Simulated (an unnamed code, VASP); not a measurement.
## Two plane-wave programs on HfAs2S2 (an interface model)

Contents of INCAR:

```
PREC = Accurate ; ENCUT = 520
EDIFF = 1E-6 ; ISMEAR = 0
SIGMA = 0.04 ; LREAL = F
LASPH = T ; NELM = 100
ALGO = Normal ; ISIF = 2
LWAVE = F ; LCHARG = F
LDIPOL = T ; IDIPOL = 3
DIPOL = 0.5 0.5 0.493 ; GGA = RE
IVDW = 12 ; IBRION = 2
NSW = 90 ; EDIFFG = -0.006
```

The input KPOINTS:

```
Automatic mesh
0
Gamma
  12 12 1
```

POSCAR

```
HfAs2S2
1.0
    3.5870035694      0.0000000000      0.0000000000
   -1.7935017847      3.1064361990      0.0000000000
    0.0000000000      0.0000000000     22.4800000000
S Hf As
2 1 2
Selective dynamics
Direct
    0.3333330000      0.6666670000      0.3336298932  F F T
    0.6666670000      0.3333330000      0.4617437722  T T T
    0.0000000000      0.0000000000      0.3976868327  T T T
    0.3333330000      0.6666670000      0.6040925267  F F T
    0.0000000000      0.0000000000      0.6663701068  T T T
```

Input for the unnamed code:

```yaml
crystal:
  lattice:
    - [3.5870035694, 0.0, 0.0]
    - [-1.7935017847, 3.106436199, 0.0]
    - [0.0, 0.0, 22.48]
  atoms:
    - { symbol: S, position: [0.333333, 0.666667, 0.3336298932] }
    - { symbol: Hf, position: [0.0, 0.0, 0.3976868327] }
    - { symbol: S, position: [0.666667, 0.333333, 0.4617437722] }
    - { symbol: As, position: [0.333333, 0.666667, 0.6040925267] }
    - { symbol: As, position: [0.0, 0.0, 0.6663701068] }
basis:
  ecutwfc: 420
kpoints:
  mp_grid: { grid: [12, 12, 1] }
hamiltonian:
  xc: revpbe
  dispersion: d3bj
scf:
  occupations: { method: gaussian, width: 0.04 }
  n_extra_bands: 7
  max_iter: 160
output:
  forces: true
  eigenvalues: true
  write_density: true
  write_potential: true
  elf: true
  volumetric_format: npy
relax:
  adjacent_minimum: "off"
  f_tol: 0.006
  max_steps: 70
  constraints: [{ sites: [0, 3], fix: xy }]
efield:
  axis: 3
  dipole_correction: true
```

Alike in both runs: task relaxation of the atoms; functional revPBE; dispersion D3(BJ); k mesh 12 × 12 × 1; occupations gaussian, width 0.04 eV; no spin polarisation.

|  | VASP | unnamed code |
| --- | --- | --- |
| version | VASP 6.6.1 | unnamed code |
| potentials or method | VASP PAW PBE potentials, release 64 (S, Hf_pv, As) | scalar-relativistic, plane waves, PAW |
| plane-wave cutoff (eV) | 520 | 420 |
| valence electrons in the cell | 32 | 68 |

|  | VASP | unnamed code | unnamed code less VASP |
| --- | --- | --- | --- |
| gap on the k mesh at the Fermi level, each at its own relaxed structure (eV) | 0.18 | 0.16 | -0.021 |
| energy change over the relaxation (meV/atom) | -12 | -13 | -1.1 |

The two sets of potentials don't hold the same shells in valence. The unnamed code warned: «structure_snapped_to_symmetry».

Caveats: spin-orbit coupling is left out, which moves the levels of the heavy elements. A hybrid or GW would open this gap; revPBE tends to underestimate it.

Time and hardware:

- unnamed code: 41 s of wall time on 2 threads of an Intel Xeon Platinum 8488C (Sapphire Rapids), started by `dft run input.yaml --threads 2 --pin off --max-ram 5120MiB --backend cpu --events-out ev --progress --plain --runs-dir out`.

Each run was timed once on a shared host, so it is rough. The unnamed code's time covers its whole relaxation, of 6 steps. The unnamed code was a development build.
